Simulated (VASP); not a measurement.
Level of theory: PW91 GGA, VASP's PBE PAW potentials (set 64) (plane waves; VASP).

The input files of a VASP run:

**INCAR**
```
SYSTEM  =  Tl
PREC  =  Accurate; ENCUT  =  520; LREAL  =  .FALSE.
LASPH  =  .TRUE.
EDIFF  =  1E-6; NELM  =  100; ALGO  =  Normal
LMAXMIX  =  4
ISMEAR  =  1; SIGMA  =  0.1
GGA  =  91
IBRION  =  2; NSW  =  60; ISIF  =  3
EDIFFG  =  -0.01
LWAVE  =  .FALSE.; LCHARG  =  .FALSE.
```

KPOINTS:
```
Automatic mesh
0
gamma
 11 11 6
0 0 0
```

### POSCAR
```
Tl
1
    1.7930298116    -3.1056188475     0.0000000000
    1.7930298116     3.1056188475    -0.0000000000
    0.0000000000    -0.0000000000     5.6293426405
Tl
2
Direct
  0.3333330000   0.6666670000   0.2500000000
  0.6666670000   0.3333330000   0.7500000000
```

POTCAR, in this order: Tl_d (PBE.64 set). Program: vasp_std.

The resulting files:

File OUTCAR:
```
 ion  position               nearest neighbor table
   1  0.333  0.667  0.250-   2 3.49   2 3.49   2 3.49   2 3.49   2 3.49   2 3.49
   2  0.667  0.333  0.750-   1 3.49   1 3.49   1 3.49   1 3.49   1 3.49   1 3.49
  LATTYP: Found a hexagonal cell.
 ALAT       =     3.5860597222
 C/A-ratio  =     1.5697849664
 Subroutine PRICEL returns:
 Original cell was already a primitive cell.
 Subroutine GETGRP returns: Found 24 space group operations
The static configuration has the point symmetry D_3d.
 The point group associated with its full space group is D_6h.
The dynamic configuration has the point symmetry D_3d.
 Subroutine INISYM returns: Found 24 space group operations
 Subroutine IBZKPT returns following result:
 Found     64 irreducible k-points:

 Following reciprocal coordinates:
            Coordinates               Weight
  0.000000  0.000000  0.000000      1.000000
  0.090909  0.000000  0.000000      6.000000
  0.181818  0.000000  0.000000      6.000000
  0.272727 -0.000000  0.000000      6.000000
  0.363636  0.000000  0.000000      6.000000
  0.454545 -0.000000  0.000000      6.000000
  0.090909  0.090909  0.000000      6.000000
...
```

**OSZICAR**
```
       N       E                     dE             d eps       ncg     rms          rms(c)
DAV:   1     0.125840111166E+03    0.12584E+03   -0.14231E+04  2176   0.142E+03
DAV:   2    -0.249095295289E+01   -0.12833E+03   -0.12687E+03  2305   0.290E+02
DAV:   3    -0.461240363858E+01   -0.21215E+01   -0.21078E+01  2592   0.336E+01
DAV:   4    -0.462539474921E+01   -0.12991E-01   -0.12948E-01  2394   0.257E+00
DAV:   5    -0.462555142789E+01   -0.15668E-03   -0.15668E-03  2577   0.297E-01    0.214E+00
DAV:   6    -0.455489211217E+01    0.70659E-01   -0.15164E-01  2275   0.322E+00    0.151E+00
DAV:   7    -0.454474372595E+01    0.10148E-01   -0.39016E-02  2300   0.163E+00    0.824E-01
DAV:   8    -0.454420608424E+01    0.53764E-03   -0.86568E-04  2265   0.249E-01    0.617E-02
DAV:   9    -0.454420284416E+01    0.32401E-05   -0.21687E-05  2580   0.409E-02    0.119E-02
DAV:  10    -0.454420804861E+01   -0.52044E-05   -0.53023E-06  1771   0.218E-02    0.331E-03
DAV:  11    -0.454420786728E+01    0.18133E-06   -0.11931E-07  1223   0.337E-03
   1 F= -.45442079E+01 E0= -.45435669E+01  d E =-.454421E+01
       N       E                     dE             d eps       ncg     rms          rms(c)
DAV:   1    -0.454486299931E+01   -0.65495E-03   -0.12154E-02  2184   0.983E-01    0.144E-01
DAV:   2    -0.454429673278E+01    0.56627E-03   -0.12403E-03  2189   0.294E-01    0.459E-02
DAV:   3    -0.454422306788E+01    0.73665E-04   -0.26091E-04  2213   0.138E-01    0.333E-02
DAV:   4    -0.454422384153E+01   -0.77365E-06   -0.11014E-05  2044   0.204E-02    0.368E-03
DAV:   5    -0.454422318034E+01    0.66119E-06   -0.28739E-06  1398   0.145E-02
   2 F= -.45442232E+01 E0= -.45435826E+01  d E =-.153131E-04
```

File OUTCAR:
```
------------------------ aborting loop because EDIFF is reached ----------------------------------------
  FORCE on cell =-STRESS in cart. coord.  units (eV):
  Direction    XX          YY          ZZ          XY          YZ          ZX
  --------------------------------------------------------------------------------------
  Total        0.0009482      0.0009482      0.0017911      0.0000000     -0.0000000     -0.0000000
  in kB        0.0242682      0.0242682      0.0458407      0.0000000     -0.0000000     -0.0000000
  external PRESSURE =       0.0314590 kB  Pullay stress =       0.0000000 kB
  volume of cell :       62.60
      direct lattice vectors                 reciprocal lattice vectors
     1.792250152 -3.104268438 -0.000000000     0.278978913 -0.161068545  0.000000000
     1.792250152  3.104268438 -0.000000000     0.278978913  0.161068545  0.000000000
     0.000000000  0.000000000  5.626041275     0.000000000  0.000000000  0.177744874
 POSITION                                       TOTAL-FORCE (eV/Angst)
 -----------------------------------------------------------------------------------
      1.79225      1.03476      1.40651        -0.000000     -0.000000      0.000000
      1.79225     -1.03476      4.21953         0.000000      0.000000     -0.000000
 -----------------------------------------------------------------------------------
    total drift:                               -0.000019      0.000475      0.000011
  FREE ENERGIE OF THE ION-ELECTRON SYSTEM (eV)
  ---------------------------------------------------
  free  energy   TOTEN  =        -4.5442231803 eV

  energy  without entropy=       -4.5423012912  energy(sigma->0) =       -4.54358255

 reached required accuracy - stopping structural energy minimisation
```
(Selected blocks of OUTCAR.)

File CONTCAR:
```
Tl
   1.00000000000000
     1.7922501521467720   -3.1042684375652749   -0.0000000000000000
     1.7922501521467720    3.1042684375652749   -0.0000000000000000
     0.0000000000000000    0.0000000000000000    5.6260412750509454
  Tl
     2
Direct
     0.3333330000000032    0.6666669999999968    0.2500000000000000
     0.6666669999999968    0.3333330000000032    0.7500000000000000
```

OUTCAR:
```
 val. band max:        5.5572912567   @ k =   0.2727   0.1818   0.0000

 cond. band min:       5.6085143338   @ k =   0.2727   0.0909   0.3333


 Fermi energy:         5.5824195490

 k-point     1 :       0.0000    0.0000    0.0000
  band No.  band energies     occupation
      1      -5.9813      2.00000
      2      -5.8104      2.00000
      3      -5.8104      2.00000
      4      -5.8068      2.00000
      5      -5.7666      2.00000
      6      -5.7666      2.00000
      7      -5.7343      2.00000
      8      -5.7343      2.00000
      9      -5.4411      2.00000
     10      -5.4411      2.00000
     11      -3.8208      2.00000
     12       0.6599      2.00000
     13       3.2131      2.00000
     14      12.7997      0.00000
     15      12.7998      0.00000
     16      14.7489      0.00000
     17      14.7489      0.00000

 k-point     2 :       0.0909    0.0000    0.0000
  band No.  band energies     occupation
      1      -5.9639      2.00000
      2      -5.8454      2.00000
      3      -5.7833      2.00000
      4      -5.7695      2.00000
      5      -5.7610      2.00000
      6      -5.7490      2.00000
      7      -5.7471      2.00000
      8      -5.7412      2.00000
      9      -5.4656      2.00000
     10      -5.4354      2.00000
     11      -3.6791      2.00000
     12       0.7508      2.00000
     13       3.3920      2.00000
     14      11.2908      0.00000
     15      12.1973      0.00000
     16      13.6926      0.00000
     17      15.0474      0.00000

 k-point     3 :       0.1818    0.0000    0.0000
  band No.  band energies     occupation
      1      -5.9627      2.00000
      2      -5.8479      2.00000
      3      -5.7925      2.00000
      4      -5.7788      2.00000
      5      -5.7698      2.00000
      6      -5.7101      2.00000
      7      -5.6971      2.00000
      8      -5.6717      2.00000
      9      -5.5240      2.00000
     10      -5.4226      2.00000
     11      -3.2484      2.00000
...
```

Unless said otherwise, spin-orbit coupling is left out, though it shifts the bands of the heavy elements here.

The compound is Tl in the hcp structure. This run relaxes it. Symmetry was kept, so distortions that lower it aren't found. The start is the result of an earlier pass.
